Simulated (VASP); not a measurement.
# Ni(111) in VASP, part 2 of 2

Wanted: what it costs to take an electron out of Ni(111), held as cut.

VASP 6.6.1; r2SCAN, spin-polarised from a ferromagnetic start; plane waves and PAW (Ni).

Still holding for the runs below: The magnetic state follows from one typed start and may not be the lowest.

So far: The starting structure; Vacuum level and density of states.

### Step 2. Vacuum level and density of states (continued)

The density of states has structure finer than the step of the table below, so its rows give means over 0.5 eV, whole bins alone (the curve runs from -11.1 to 7.91 eV). Peaks (eV: height): total up -2.76: 11.5, -1.24: 12.3; total down -1.82: 11.0, 0.29: 8.52; Ni s up -5.01: 0.537, -0.15: 0.128, 6.67: 0.302; Ni s down -4.51: 0.487, -1.89: 0.126, 1.30: 0.0935, 7.11: 0.327; Ni p up -2.98: 0.417, 2.54: 0.400, 3.26: 0.405, 7.62: 0.363.

Means over bins of 0.073 eV. The density of states by energy, zero at the Fermi level; means over each step; 7 of 8 lines; values in states/eV/cell:

```
energy (eV)  total up  total down  Ni s up  Ni s down  Ni p up  Ni p down  Ni d up
      -10.5         0           0        0          0        0          0        0
      -10.0    7.8e-5     0.00143   5.0e-5    0.00101        0          0        0
       -9.5    0.0127      0.0478  0.00934     0.0347   1.0e-4     9.5e-4        0
       -9.0    0.0975       0.147   0.0701      0.103  0.00304    0.00662        0
       -8.5     0.193       0.215    0.133      0.144   0.0112     0.0155   6.6e-4
       -8.0     0.253       0.295    0.165      0.187   0.0219     0.0295  0.00355
       -7.5     0.337       0.343    0.207      0.205   0.0374     0.0433  0.00958
       -7.0     0.404       0.413    0.230      0.230   0.0543     0.0612   0.0220
       -6.5     0.537       0.505    0.278      0.260   0.0812     0.0843   0.0518
       -6.0     0.702       0.609    0.311      0.282    0.110      0.110    0.127
       -5.5      1.26       0.794    0.403      0.319    0.156      0.145    0.469
       -5.0      3.01        1.21    0.524      0.373    0.228      0.190     1.85
       -4.5      5.54        2.40    0.408      0.458    0.289      0.247     4.29
       -4.0      6.21        3.13    0.158      0.367    0.321      0.274     5.22
       -3.5      6.70        4.25   0.0606      0.213    0.361      0.285     5.81
       -3.0      9.72        5.45   0.0907     0.0982    0.405      0.331     8.68
       -2.5      10.0        5.89   0.0907     0.0696    0.320      0.365     9.11
       -2.0      9.01        9.51   0.0818      0.111    0.221      0.548     8.31
       -1.5      11.5        10.1   0.0700     0.0902    0.153      0.463     10.9
       -1.0      7.95        8.86   0.0741     0.0442    0.100      0.262     7.62
       -0.5      1.34        7.08   0.0947     0.0294    0.126      0.164     1.02
        0.0      1.04        7.47    0.112     0.0404    0.201      0.111    0.582
        0.5      1.04        6.03    0.121     0.0685    0.248      0.135    0.496
        1.0     0.951        1.61    0.112     0.0810    0.260      0.186    0.399
        1.5     0.978        1.23    0.110     0.0882    0.307      0.226    0.357
        2.0     0.879        1.16   0.0924     0.0888    0.298      0.276    0.293
        2.5      1.01        1.03    0.101     0.0760    0.376      0.293    0.300
        3.0     0.824        1.05   0.0662     0.0802    0.332      0.320    0.227
        3.5     0.858       0.910   0.0674     0.0569    0.353      0.317    0.232
        4.0     0.693       0.826   0.0491     0.0501    0.285      0.293    0.183
        4.5     0.689       0.712   0.0356     0.0407    0.285      0.249    0.165
        5.0     0.751       0.840   0.0376     0.0300    0.236      0.263    0.145
        5.5     0.774       0.760   0.0582     0.0309    0.180      0.185    0.135
        6.0      1.02       0.757    0.189     0.0366    0.156      0.155    0.225
        6.5      1.44        1.02    0.278      0.164    0.233      0.125    0.309
        7.0      1.61        1.63    0.279      0.307    0.279      0.226    0.314
        7.5      1.62        1.73    0.215      0.279    0.334      0.286    0.296
```

The planar average of the electrostatic potential oscillates, so the rows of the table below give means over windows of 2 Å about each position, cut where the curve ends. Its maxima inside the range that stand out by 2 % of the span (Å: eV): 10.0: -0.151, 12.0: -0.167, 14.0: -0.207, 16.2: -0.207, 18.2: -0.167, 20.2: -0.151. Its minima: 9.0: -20.5, 11.1: -20.6, 13.1: -20.7, 15.1: -20.7, 17.1: -20.7, 19.1: -20.6, 21.2: -20.5.

Zero at the Fermi level. Table of planar average of the electrostatic potential by height; means over each step:

height (Å), planar average of the electrostatic potential (eV) and a bar from the least value:
```
     1.00        4.8 ##############################
     3.00        4.8 ##############################
     5.00        4.8 ##############################
     7.00        4.2 #############################
     9.00       -9.2 #
    11.00       -9.5 
    13.00       -9.4 
    15.00       -9.4 
    17.00       -9.4 
    19.00       -9.5 
    21.00       -9.3 
    23.00        3.7 ############################
    25.00        4.8 ##############################
    27.00        4.8 ##############################
    29.00        4.8 ##############################
```

Density of states in the PAW spheres, an atom over height of the layer and energy from the Fermi level.

Ten even steps from '0' (0.04 states/eV) to '9' (3.40 states/eV), each cell a mean:
```
3333333
2333332
3233323
5444445
8788878
9888889
8776778
7555557
6666666
4555554
3444443
2333332
2433342
1222221
0111110
0000000
0000000
0000000
0000000
0000000
0000000
0000000
```
Columns: height of the layer (Å) from 9 to 21.2; rows upwards: energy from the Fermi level (eV) from -7.9 to 0.5.

Spin down. Electronic bands along the path, in eV, zero at the Fermi level; # counts the bands kept:

```
          point    #27    #28    #29    #30    #31    #32    #33    #34
              Γ  -1.18  -0.89  -0.89  -0.86  -0.86  -0.76  -0.76  -0.63
0.46 of the way  -0.90  -0.89  -0.75  -0.73  -0.64  -0.62  -0.56  -0.53
              M  -0.22   0.21   0.23   0.30   0.40   0.47   0.50   0.54
0.54 of the way  -0.64  -0.53   0.01   0.03   0.10   0.28   0.44   0.47
              K  -0.96  -0.96  -0.06  -0.06   0.11   0.29   0.29   0.42
0.46 of the way  -0.89  -0.89  -0.74  -0.53  -0.16  -0.03   0.03   0.08
              Γ  -1.18  -0.89  -0.89  -0.86  -0.86  -0.76  -0.76  -0.63
```

Force by atom:

```
atom  x (eV/Å)  y (eV/Å)  z (eV/Å)   size
 Ni1     0.000     0.000     0.259  0.259
 Ni2     0.000     0.000    -0.114  0.114
 Ni3     0.000     0.000    -0.012  0.012
 Ni4     0.000     0.000     0.000  0.000
 Ni5     0.000     0.000     0.012  0.012
 Ni6     0.000     0.000     0.114  0.114
 Ni7     0.000     0.000    -0.259  0.259
```

Spin density in the ca plane at fractional y = 0.000, with atoms of Ni within 0.2 Å of it.

Values in e/Å³, 5 rows by 16 columns, each cell a mean:
```
0.0 0.0 0.0 0.0 0.2 0.6 0.0 0.0 0.0 0.0 0.1 0.7 0.0 0.0 0.0 0.0
0.0 0.0 0.0 0.0 0.0 0.0 0.0 0.0 0.0 0.0 0.0 0.1 0.0 0.0 0.0 0.0
0.0 0.1 0.0 0.0 0.0 0.0 0.0 0.1 0.0 0.0 0.0 0.0 0.0 0.0 0.0 0.0
0.0 0.0 0.0 0.0 0.0 0.2 0.0 0.0 0.0 0.0 0.0 0.2 0.0 0.0 0.0 0.0
0.0 0.0 0.0 0.0 0.3 0.8 0.0 0.0 0.0 0.0 0.3 1.0 0.0 0.0 0.0 0.0
```
Columns run along c (16.0 Å, from fractional 0.34 to 0.87 of the cell), rows up along a (2.5 Å). Atoms in or near the plane, at fractional coordinates: Ni at (0.50, 0.00), Ni at (0.70, 0.00).

ELF of up spins in the ca plane at fractional y = 0.000, with atoms of Ni within 0.2 Å of it. It is the smooth field of the valence electrons, not physical close to the nuclei.

Ten even steps from '0' (0.00) to '9' (0.36), each cell a mean:
```
66666666676520025666666666655100343340000000
55555655556542245655556555555312443370100000
55555555555555555555555555555555554310000000
55445554455665566544555544556656665310100000
55455555455655556554555555556555555321100000
55555655555553355555556555555434544212100000
56556665666520035665566656655101343390100000
67777677786510025787776777754000243500000000
```
Columns run along c (16.0 Å, from fractional 0.34 to 0.87 of the cell), rows up along a (2.5 Å). Atoms in or near the plane, at fractional coordinates: Ni at (0.50, 0.00), Ni at (0.70, 0.00).

Valence density in the ca plane at fractional y = 0.000, with atoms of Ni within 0.2 Å of it. It is the smooth field of the valence electrons, not physical close to the nuclei.

Values in units of 1e0 e/Å³, 5 rows by 16 columns, each cell a mean:
```
0.3 0.3 0.2 0.3 1.9 4.9 0.3 0.3 0.2 0.3 1.3 5.4 0.2 0.0 0.0 0.0
0.4 0.5 0.4 0.5 0.4 0.7 0.4 0.5 0.3 0.5 0.4 0.7 0.1 0.0 0.0 0.0
0.5 0.7 0.5 0.7 0.3 0.3 0.4 0.8 0.4 0.8 0.3 0.3 0.1 0.0 0.0 0.0
0.3 0.4 0.3 0.4 0.8 1.7 0.3 0.4 0.3 0.4 0.6 1.8 0.1 0.0 0.0 0.0
0.3 0.2 0.2 0.3 2.7 7.0 0.3 0.2 0.2 0.3 1.8 7.8 0.2 0.0 0.0 0.0
```
Columns run along c (16.0 Å, from fractional 0.34 to 0.87 of the cell), rows up along a (2.5 Å). Atoms in or near the plane, at fractional coordinates: Ni at (0.50, 0.00), Ni at (0.70, 0.00).

The map of layer states is cut here 0.5 eV above the Fermi level, so it leaves out the states above that.

The program warns that it found no field-free vacuum at its default tolerance, so these levels carry more doubt.

On this mesh the fine structure of the density of states is sampling noise, and high empty states may be cut by the number of bands.

### Step 3. Derived quantities

This step: slab, r2SCAN; plane waves and PAW (VASP 6.6.1).

No new run; the numbers come from the runs before.

### Step 4. Slab, other settings: NBANDS = 47

This step: r2SCAN, spin-polarised from a ferromagnetic start; plane waves and PAW (Ni) (VASP 6.6.1).

The run is repeated with some settings moved, to see what they change.

INCAR reads:

```
SYSTEM = Ni
PREC = Normal
ENCUT = 300
EDIFF = 1E-06
NELM = 120
ISMEAR = -1
SIGMA = 0.1
LREAL = .FALSE.
ALGO = Normal
METAGGA = R2SCAN
LASPH = .TRUE.
NBANDS = 47
ISPIN = 2
MAGMOM = 1 1 1 1 1 1 1
LMAXMIX = 4
LORBIT = 11
LWAVE = .FALSE.
LCHARG = .FALSE.
KPAR = 2
IDIPOL = 3
LDIPOL = .TRUE.
DIPOL = 0.5 0.5 0.5
LVHAR = .TRUE.
LVACPOTAV = .TRUE.
```

POSCAR reads:

```
Ni
1.0
    2.4890158698      0.0000000000      0.0000000000
    1.2445079349      2.1555509736      0.0000000000
    0.0000000000      0.0000000000     30.1936376853
Ni
7
Direct
    0.0000000000      0.0000000000      0.2980760415
    0.3333333333      0.3333333333      0.3653840277
    0.6666666667      0.6666666667      0.4326920138
    0.0000000000      0.0000000000      0.5000000000
    0.3333333333      0.3333333333      0.5673079862
    0.6666666667      0.6666666667      0.6346159723
    0.0000000000      0.0000000000      0.7019239585
```

KPOINTS reads:

```
Automatic mesh
0
Gamma
21 21 1
0 0 0
```

Potentials, in the order of the species: Ni (PBE family, release 64).

On the command line:

```console
$ mpirun -np 2 vasp_std
```

What it wrote:

```text
[banner, memory and clock lines left out]
running    2 mpi-ranks, on    1 nodes
 distrk:  each k-point on    1 cores,    2 groups
 distr:  one band on    1 cores,    1 groups

 POSCAR found type information on POSCAR Ni
 POSCAR found :  1 types and       7 ions
 [... a notice as in an earlier step ...]

 LDA part: xc-table for (None), standard interpolation
 POSCAR, INCAR and KPOINTS ok, starting setup
 FFT: planning ... GRIDC
 FFT: planning ... GRID_SOFT
 FFT: planning ... GRID
 WAVECAR not read
 entering main loop
       N       E                     dE             d eps       ncg     rms          rms(c)
DAV:   1     0.371659195037E+03    0.37166E+03   -0.23761E+04  9080   0.120E+03
DAV:   2    -0.661336675455E+02   -0.43779E+03   -0.41688E+03  9115   0.309E+02
DAV:   3    -0.984437610844E+02   -0.32310E+02   -0.30748E+02  9773   0.117E+02
DAV:   4    -0.988720503122E+02   -0.42829E+00   -0.42657E+00  9896   0.149E+01
DAV:   5    -0.988835803187E+02   -0.11530E-01   -0.11530E-01 13949   0.150E+00    0.273E+01
DAV:   6    -0.910505096429E+02    0.78331E+01   -0.11715E+02  9938   0.137E+02    0.366E+01
DAV:   7    -0.101061754632E+03   -0.10011E+02   -0.65634E+01 10392   0.169E+02    0.467E+01
DAV:   8    -0.892543543339E+02    0.11807E+02   -0.51373E+01 13281   0.901E+01    0.351E+01
DAV:   9    -0.841715743027E+02    0.50828E+01   -0.25507E+01 13072   0.622E+01    0.236E+01
DAV:  10    -0.841863405114E+02   -0.14766E-01   -0.22136E+01 12565   0.835E+01    0.237E+01
DAV:  11    -0.836140241189E+02    0.57232E+00   -0.48152E+00 10776   0.426E+01    0.248E+01
DAV:  12    -0.819183501305E+02    0.16957E+01   -0.27551E+00 10846   0.276E+01    0.119E+01
DAV:  13    -0.819527757094E+02   -0.34426E-01   -0.12740E+00 11554   0.157E+01    0.554E+00
DAV:  14    -0.820419269563E+02   -0.89151E-01   -0.11463E+00 12436   0.140E+01    0.411E+00
DAV:  15    -0.821994168926E+02   -0.15749E+00   -0.45738E-01 13066   0.964E+00    0.692E+00
DAV:  16    -0.821329865052E+02    0.66430E-01   -0.21017E-01 10619   0.687E+00    0.673E+00
DAV:  17    -0.820169775459E+02    0.11601E+00   -0.25311E-01 11485   0.820E+00    0.534E+00
DAV:  18    -0.820450500775E+02   -0.28073E-01   -0.10736E+00 12868   0.151E+01    0.698E+00
DAV:  19    -0.821756953583E+02   -0.13065E+00   -0.19422E-01 11413   0.558E+00    0.675E+00
DAV:  20    -0.822468076322E+02   -0.71112E-01   -0.76361E-02 11641   0.356E+00    0.577E+00
DAV:  21    -0.822554649108E+02   -0.86573E-02   -0.61444E-02 12444   0.323E+00    0.430E+00
DAV:  22    -0.822699890614E+02   -0.14524E-01   -0.30687E-02 11596   0.202E+00    0.376E+00
DAV:  23    -0.822840008341E+02   -0.14012E-01   -0.32531E-02 11681   0.309E+00    0.293E+00
DAV:  24    -0.822854413881E+02   -0.14406E-02   -0.47720E-02 12937   0.368E+00    0.196E+00
DAV:  25    -0.822808698868E+02    0.45715E-02   -0.24552E-02 12951   0.193E+00    0.108E+00
DAV:  26    -0.822875359791E+02   -0.66661E-02   -0.10302E-02 11919   0.114E+00    0.931E-01
DAV:  27    -0.822897485524E+02   -0.22126E-02   -0.90968E-03 14164   0.112E+00    0.694E-01
DAV:  28    -0.822882237249E+02    0.15248E-02   -0.58376E-03 12920   0.109E+00    0.409E-01
DAV:  29    -0.822915548256E+02   -0.33311E-02   -0.64057E-03 13305   0.802E-01    0.525E-01
DAV:  30    -0.822910526487E+02    0.50218E-03   -0.27685E-03 12650   0.744E-01    0.438E-01
DAV:  31    -0.822898523824E+02    0.12003E-02   -0.10482E-03 11615   0.345E-01    0.308E-01
DAV:  32    -0.822883591752E+02    0.14932E-02   -0.63667E-04 12585   0.367E-01    0.190E-01
DAV:  33    -0.822870237284E+02    0.13354E-02   -0.36732E-04 11343   0.228E-01    0.174E-01
DAV:  34    -0.822859778831E+02    0.10458E-02   -0.40915E-04 12526   0.278E-01    0.786E-02
DAV:  35    -0.822858437227E+02    0.13416E-03   -0.29322E-04 12584   0.223E-01    0.502E-02
DAV:  36    -0.822856153602E+02    0.22836E-03   -0.74772E-05  9876   0.867E-02    0.454E-02
DAV:  37    -0.822856462025E+02   -0.30842E-04   -0.74677E-05 11878   0.988E-02    0.300E-02
DAV:  38    -0.822857458185E+02   -0.99616E-04   -0.33654E-05 11101   0.102E-01    0.130E-02
DAV:  39    -0.822857541372E+02   -0.83187E-05   -0.25708E-05 11780   0.636E-02    0.130E-02
DAV:  40    -0.822857923291E+02   -0.38192E-04   -0.12278E-05  9367   0.393E-02    0.497E-03
DAV:  41    -0.822857915134E+02    0.81569E-06   -0.56986E-06  8143   0.189E-02
 [... a notice as in an earlier step ...]

   1 F= -.82285792E+02 E0= -.82146526E+02  d E =-.278530E+00  mag=     5.3351
 [... a notice as in an earlier step ...]
```

Wall time 8.9 min (2 MPI ranks of Intel Xeon 6975P-C (Granite Rapids), shared host); peak memory 0.61 GiB.

OUTCAR, selected parts (step 4):

```text
The static configuration has the point symmetry D_3d.

 Found     48 irreducible k-points:

   k-points           NKPTS =     48   k-points in BZ     NKDIM =     48   number of bands    NBANDS=     47

   NELECT =      70.0000    total number of electrons

 E-fermi :   1.8842

 spin component 1
 k-point     1 :       0.0000    0.0000    0.0000
  band No.  band energies     occupation
    ...
     39       0.6980      0.99999
     40       0.7889      0.99998
     41       0.7891      0.99998
     42       1.3713      0.99411
     43       1.7946      0.71019
     44       6.4931      0.00000
     45       6.7196      0.00000
     46       7.1982      0.00000
     47       8.1844      0.00000

 k-point     2 :       0.0476    0.0000    0.0000
  band No.  band energies     occupation
    ...
     38       0.5962      1.00000
     39       0.6984      0.99999
     40       0.7916      0.99998
     41       0.8806      0.99996
     42       1.6660      0.89865
     43       2.1191      0.08715
     44       6.5633      0.00000
     45       6.7928      0.00000
     46       7.2624      0.00000
     47       8.2542      0.00000

 k-point     3 :       0.0952    0.0000    0.0000
  band No.  band energies     occupation
    ...
     37       0.5986      1.00000
     38       0.6823      0.99999
     39       0.6997      0.99999
     40       0.7987      0.99998
     41       1.2911      0.99735
     42       2.2100      0.03706
     43       2.7724      0.00014
     44       6.7725      0.00000
     45       7.0122      0.00000
     46       7.4534      0.00000
    ...

 k-point     4 :       0.1429   -0.0000    0.0000
  band No.  band energies     occupation
    ...
     37       0.6012      1.00000
     38       0.7024      0.99999
     39       0.8096      0.99998
     40       0.9458      0.99992
     41       1.7624      0.77179
     42       2.8406      0.00007
     43       3.5555      0.00000
     44       7.1163      0.00000
     45       7.3777      0.00000
     46       7.7680      0.00000
    ...

  Total       -4.6482771     -4.6482771     -3.1031791      0.0000000      0.0000000      0.0000000
  in kB      -45.9728244    -45.9728244    -30.6913517      0.0000000      0.0000000      0.0000000
  external PRESSURE =     -40.8790001 kB  Pullay stress =       0.0000000 kB

 POSITION                                       TOTAL-FORCE (eV/Angst)
 -----------------------------------------------------------------------------------
      0.00000      0.00000      9.00000        -0.000000     -0.000000      0.259162
      1.24451      0.71852     11.03227        -0.000000     -0.000000     -0.114207
      2.48902      1.43703     13.06455         0.000000      0.000000     -0.011594
      0.00000      0.00000     15.09682         0.000000      0.000000      0.000000
      1.24451      0.71852     17.12909         0.000000     -0.000000      0.011594
      2.48902      1.43703     19.16136        -0.000000      0.000000      0.114207
      0.00000      0.00000     21.19364         0.000000      0.000000     -0.259162
 -----------------------------------------------------------------------------------
    total drift:                                0.000000      0.000000      0.000000

  FREE ENERGIE OF THE ION-ELECTRON SYSTEM (eV)
  ---------------------------------------------------
  free  energy   TOTEN  =       -82.2857915134 eV

  energy  without entropy=      -82.0072612104  energy(sigma->0) =      -82.14652636

 magnetization (x)
# of ion       s       p       d       tot
------------------------------------------
    1       -0.005  -0.037   0.874   0.831
    2       -0.008  -0.044   0.851   0.798
    3       -0.010  -0.041   0.794   0.743
    4       -0.011  -0.043   0.804   0.751
    5       -0.010  -0.041   0.794   0.743
    6       -0.008  -0.044   0.851   0.798
    7       -0.005  -0.037   0.874   0.831
--------------------------------------------------
tot         -0.059  -0.288   5.841   5.494

[... 9 parts as in an earlier step ...]

[... 9 further parts left out ...]
```

This step gave:

* electronic cycles: 41
* Fermi energy: 1.884 eV

Force by atom:

(Unchanged from step 2.)

Settings moved on purpose: NBANDS = 47.

Side by side:

```
                                              quantity  this run  the run it repeats  difference
                          energy at zero smearing (eV)   -82.147             -82.147      8.3e-6
                              free energy (TOTEN) (eV)   -82.286             -82.286      2.8e-5
                                     Fermi energy (eV)    1.8842               1.886    -0.00180
moment of the cell, from the last line of the log (μB)    5.3351               5.335      1.0e-4
                                     electronic cycles        41                  56         -15
```

The energy stays within 0.1 meV an atom.

### Step 5. Results

* work function of the clean slab: 4.83 eV

**Reading.** The work function is 4.83 eV at both faces. The program warned about the flatness of the vacuum, which adds doubt to these levels. The largest moment is 0.83 μB. No atom was relaxed. The cell in the plane was kept as given and was not relaxed here.

[Lines on the potential files, build, host, timing and source positions are cut from VASP's logs without a mark.]

[Logs are printed without paths, hosts, clocks, repeated set-up lines and the standing remarks that a program may print on its own settings, such as how far it seeks lower states.]

[Hosts, paths, dates, database ids (printed as entryN), source tags and the programs' standing remarks are cut or masked in the printed files.]

[Runs that stopped without an error message from VASP are left out.]

[In band tables of VASP the shares of atoms and orbitals are scaled to a sum of 1 inside the atoms' spheres.]
